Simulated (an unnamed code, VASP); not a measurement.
# LiMgBr3 in two plane-wave programs, part 2 of 3

Aim: how closely do two programs agree when they are given the same cell, functional and k mesh? The cell is generated by rule, not measured, and may not be a known phase. The cell is taken from a series of runs on this material, whose earlier steps may have relaxed, scaled, displaced or heated it; both programs get it as it stands.

VASP 6.6.1 and the unnamed code.

So far: The structure; VASP: zone-centre phonons, PBEsol.

## (2) VASP: zone-centre phonons, PBEsol (continued)

Level of this step: PBEsol; plane waves and PAW (Li_sv, Mg, Br); invented cell (VASP).

Parts of OUTCAR (step 2):

```text
ion  position               nearest neighbor table
   1  0.153  0.153  0.153-   5 2.53   4 2.53   3 2.53
   2  0.490  0.490  0.490-   3 2.61   4 2.61   5 2.61   3 2.72   4 2.72   5 2.72
   3  0.468  0.982  0.468-   1 2.53   2 2.61   2 2.72
   4  0.982  0.468  0.468-   1 2.53   2 2.61   2 2.72
   5  0.468  0.468  0.982-   1 2.53   2 2.61   2 2.72

  LATTYP: Found a trigonal (rhomboedric) cell.
 ALAT       =     5.3157358267
 COS(alpha) =     0.0304799990

 Subroutine GETGRP returns: Found  6 space group operations
 (whereof  6 operations were pure point group operations)

The static configuration has the point symmetry C_3v.

 Found     32 irreducible k-points:

   k-points           NKPTS =     32   k-points in BZ     NKDIM =     32   number of bands    NBANDS=     19

   dimension x,y,z NGX =    48 NGY =   48 NGZ =   48
   dimension x,y,z NGXF=    96 NGYF=   96 NGZF=   96

   ENCUT  =  750.0 eV  55.12 Ry    7.42 a.u.  11.87 11.87 11.87*2*pi/ulx,y,z

   NELECT =      26.0000    total number of electrons

 k-points in reciprocal lattice and weights: Automatic mesh
   0.00000000  0.00000000  0.00000000       0.005
   0.16666667  0.00000000  0.00000000       0.028
   0.33333333  0.00000000 -0.00000000       0.028
   0.50000000 -0.00000000 -0.00000000       0.014
   0.16666667  0.16666667 -0.00000000       0.028
   0.33333333  0.16666667 -0.00000000       0.056
   0.50000000  0.16666667 -0.00000000       0.056
  -0.33333333  0.16666667 -0.00000000       0.056
  -0.16666667  0.16666667  0.00000000       0.028
[...]
-0.33333333  0.50000000  0.33333333       0.028
   0.50000000  0.50000000  0.50000000       0.005

 average (electrostatic) potential at core
       1 -64.5402       2 -41.2637       3 -64.7291       4 -64.7291       5 -64.7291

  Total       -0.0440774     -0.0440774     -0.0425659      0.0000000      0.0000000      0.0000000
  in kB       -0.4707931     -0.4707931     -0.4546484      0.0000000      0.0000000      0.0000000
  external PRESSURE =      -0.4654115 kB  Pullay stress =       0.0000000 kB

  energy-cutoff  :      750.00
  volume of cell :      150.00
      direct lattice vectors                 reciprocal lattice vectors
     3.701065563  2.136811199  3.161202141     0.135096229  0.077997844  0.105445118
[...]
2    -0.48509    -0.89717    -0.28888
    3    -0.47898    -0.27654    -1.14849
 ion    5
    1    -0.61710     0.00000     0.00000
    2     0.00000    -1.73737     0.57776
    3     0.00000     0.55308    -1.14849

 Eigenvectors and eigenvalues of the dynamical matrix
 ----------------------------------------------------

   1 f  =    8.523199 THz    53.552842 2PiTHz  284.303333 cm-1    35.249105 meV
             X         Y         Z           dx          dy          dz
      0.000000 -0.000000  1.450737     0.000000   -0.000000    0.958435
      0.000000 -0.000000  4.651611    -0.000000    0.000000   -0.162022
     -1.902560  1.098444  6.063093    -0.103399    0.059698   -0.064253
      1.902560  1.098444  6.063093     0.103399    0.059698   -0.064253
      0.000000 -2.196888  6.063093    -0.000000   -0.119395   -0.064253

   2 f  =    7.333566 THz    46.078156 2PiTHz  244.621442 cm-1    30.329180 meV
             X         Y         Z           dx          dy          dz
      0.000000 -0.000000  1.450737    -0.957999    0.000003    0.000000
      0.000000 -0.000000  4.651611     0.000698   -0.000000   -0.000000
     -1.902560  1.098444  6.063093     0.146946   -0.097143    0.099307
      1.902560  1.098444  6.063093     0.146945    0.097143   -0.099307
      0.000000 -2.196888  6.063093    -0.021311   -0.000001   -0.000000

   3 f  =    7.333566 THz    46.078156 2PiTHz  244.621442 cm-1    30.329180 meV
             X         Y         Z           dx          dy          dz
      0.000000 -0.000000  1.450737     0.000003    0.957999    0.000000
      0.000000 -0.000000  4.651611    -0.000000   -0.000698   -0.000000
     -1.902560  1.098444  6.063093     0.097143   -0.034774    0.057335
      1.902560  1.098444  6.063093    -0.097144   -0.034775    0.057335
      0.000000 -2.196888  6.063093     0.000000   -0.203031   -0.114670

   4 f  =    6.169743 THz    38.765636 2PiTHz  205.800458 cm-1    25.515993 meV
             X         Y         Z           dx          dy          dz
      0.000000 -0.000000  1.450737    -0.000000    0.000000    0.211659
      0.000000 -0.000000  4.651611     0.000000   -0.000000    0.773133
     -1.902560  1.098444  6.063093     0.263548   -0.152159   -0.162928
      1.902560  1.098444  6.063093    -0.263548   -0.152159   -0.162928
      0.000000 -2.196888  6.063093     0.000000    0.304318   -0.162928

   5 f  =    5.827962 THz    36.618166 2PiTHz  194.399892 cm-1    24.102504 meV
             X         Y         Z           dx          dy          dz
      0.000000 -0.000000  1.450737     0.062846    0.000001    0.000000
      0.000000 -0.000000  4.651611    -0.779391   -0.000010   -0.000000
     -1.902560  1.098444  6.063093     0.256738   -0.205189   -0.285332
      1.902560  1.098444  6.063093     0.256743    0.205189    0.285336
      0.000000 -2.196888  6.063093    -0.098657    0.000005   -0.000004

   6 f  =    5.827962 THz    36.618166 2PiTHz  194.399892 cm-1    24.102504 meV
             X         Y         Z           dx          dy          dz
      0.000000 -0.000000  1.450737    -0.000001    0.062846   -0.000000
      0.000000 -0.000000  4.651611     0.000010   -0.779391   -0.000000
     -1.902560  1.098444  6.063093    -0.205192    0.019811    0.164741
      1.902560  1.098444  6.063093     0.205186    0.019806    0.164734
      0.000000 -2.196888  6.063093     0.000001    0.375207   -0.329475

   7 f  =    3.309391 THz    20.793518 2PiTHz  110.389407 cm-1    13.686536 meV
             X         Y         Z           dx          dy          dz
      0.000000 -0.000000  1.450737     0.000000    0.000000   -0.105267
      0.000000 -0.000000  4.651611    -0.000000   -0.000000    0.534758
     -1.902560  1.098444  6.063093    -0.412130    0.237943   -0.088598
      1.902560  1.098444  6.063093     0.412130    0.237943   -0.088598
      0.000000 -2.196888  6.063093     0.000000   -0.475887   -0.088598

   8 f  =    2.174681 THz    13.663921 2PiTHz   72.539535 cm-1     8.993752 meV
             X         Y         Z           dx          dy          dz
      0.000000 -0.000000  1.450737    -0.000000   -0.012138   -0.000000
      0.000000 -0.000000  4.651611     0.000020    0.547979    0.000000
     -1.902560  1.098444  6.063093    -0.264556   -0.252221    0.254911
      1.902560  1.098444  6.063093     0.264560   -0.252201    0.254943
      0.000000 -2.196888  6.063093    -0.000015    0.206017   -0.509854

   9 f  =    2.174681 THz    13.663921 2PiTHz   72.539535 cm-1     8.993752 meV
             X         Y         Z           dx          dy          dz
      0.000000 -0.000000  1.450737     0.012138   -0.000000   -0.000000
      0.000000 -0.000000  4.651611    -0.547979    0.000020    0.000000
     -1.902560  1.098444  6.063093    -0.053284    0.264549    0.441556
      1.902560  1.098444  6.063093    -0.053265   -0.264567   -0.441537
      0.000000 -2.196888  6.063093     0.404953    0.000008   -0.000019

  10 f  =    1.461308 THz     9.181670 2PiTHz   48.743991 cm-1     6.043482 meV
             X         Y         Z           dx          dy          dz
      0.000000 -0.000000  1.450737     0.237012   -0.000009   -0.000000
      0.000000 -0.000000  4.651611     0.050209   -0.000002    0.000000
     -1.902560  1.098444  6.063093     0.192227   -0.358268    0.462186
      1.902560  1.098444  6.063093     0.192201    0.358285   -0.462166
      0.000000 -2.196888  6.063093    -0.428340   -0.000015   -0.000020

  11 f  =    1.461308 THz     9.181670 2PiTHz   48.743991 cm-1     6.043482 meV
             X         Y         Z           dx          dy          dz
      0.000000 -0.000000  1.450737     0.000009    0.237012    0.000000
      0.000000 -0.000000  4.651611     0.000002    0.050209   -0.000000
     -1.902560  1.098444  6.063093    -0.358270   -0.221502   -0.266820
      1.902560  1.098444  6.063093     0.358284   -0.221475   -0.266855
      0.000000 -2.196888  6.063093    -0.000016    0.399065    0.533675

  12 f  =    0.696790 THz     4.378058 2PiTHz   23.242397 cm-1     2.881689 meV
             X         Y         Z           dx          dy          dz
      0.000000 -0.000000  1.450737    -0.000000    0.000000    0.000000
      0.000000 -0.000000  4.651611     0.000000    0.000000    0.000000
     -1.902560  1.098444  6.063093    -0.288675   -0.500000   -0.000000
      1.902560  1.098444  6.063093    -0.288675    0.500000    0.000000
      0.000000 -2.196888  6.063093     0.577350    0.000000    0.000000

  13 f/i=    0.009004 THz     0.056573 2PiTHz    0.300339 cm-1     0.037237 meV
             X         Y         Z           dx          dy          dz
      0.000000 -0.000000  1.450737     0.000000   -0.000000   -0.159755
      0.000000 -0.000000  4.651611     0.000000   -0.000000   -0.300080
     -1.902560  1.098444  6.063093     0.000402   -0.000232   -0.542964
      1.902560  1.098444  6.063093    -0.000402   -0.000232   -0.542964
      0.000000 -2.196888  6.063093     0.000000    0.000464   -0.542964

  14 f/i=    0.061741 THz     0.387930 2PiTHz    2.059458 cm-1     0.255340 meV
             X         Y         Z           dx          dy          dz
      0.000000 -0.000000  1.450737    -0.007728    0.148011   -0.000000
      0.000000 -0.000000  4.651611    -0.015620    0.299173   -0.000000
     -1.902560  1.098444  6.063093    -0.017693    0.548618    0.007772
      1.902560  1.098444  6.063093    -0.038402    0.549700    0.006483
      0.000000 -2.196888  6.063093    -0.028984    0.531225   -0.014254

  15 f/i=    0.061741 THz     0.387930 2PiTHz    2.059458 cm-1     0.255340 meV
             X         Y         Z           dx          dy          dz
      0.000000 -0.000000  1.450737    -0.148011   -0.007728   -0.000000
      0.000000 -0.000000  4.651611    -0.299173   -0.015620   -0.000000
     -1.902560  1.098444  6.063093    -0.537743   -0.039026    0.011972
      1.902560  1.098444  6.063093    -0.536662   -0.018318   -0.012716
      0.000000 -2.196888  6.063093    -0.555137   -0.027735    0.000744

 MACROSCOPIC STATIC DIELECTRIC TENSOR IONIC CONTRIBUTION
 ------------------------------------------------------
           7.156752    -0.000000    -0.000000
          -0.000000     7.156752    -0.000000
          -0.000000    -0.000000     3.784926
 ------------------------------------------------------

 ELASTIC MODULI CONTR FROM IONIC RELAXATION (kBar)
 Direction    XX          YY          ZZ          XY          YZ          ZX
 --------------------------------------------------------------------------------
 XX         -94.8447      0.8786    -30.1912     -0.0000     -2.7753     -0.0000
 YY           0.8786    -94.8447    -30.1912     -0.0000      2.7753      0.0000
 ZZ         -30.1912    -30.1912    -97.1060      0.0000      0.0000     -0.0000
 XY           0.0000      0.0000      0.0000    -47.8630      0.0000     -2.6394
 YZ          -2.7753      2.7753      0.0000      0.0000    -45.8439      0.0000
 ZX          -0.0000      0.0000      0.0000     -2.6394      0.0000    -45.3948
 --------------------------------------------------------------------------------

 PIEZOELECTRIC TENSOR IONIC CONTR  for field in x, y, z        (C/m^2)
          XX          YY          ZZ          XY          YZ          ZX
  --------------------------------------------------------------------------------
  x     0.00000     0.00000     0.00000     0.21225    -0.00000     0.47749
  y     0.21225    -0.21225    -0.00000    -0.00000     0.47830    -0.00000
  z     0.31134     0.31134     0.19713    -0.00000    -0.00000    -0.00000
```

[end of part 2 of 3]

[Lines on the potential files, build, host, timing and source positions are cut from VASP's logs without a mark.]

[Logs are printed without paths, hosts, clocks, repeated set-up lines and the standing remarks that a program may print on its own settings, such as how far it seeks lower states.]

[Hosts, paths, dates, database ids (printed as entryN), source tags and the programs' standing remarks are cut or masked in the printed files.]

[VASP runs that did not converge can be left out without a line of their own.]
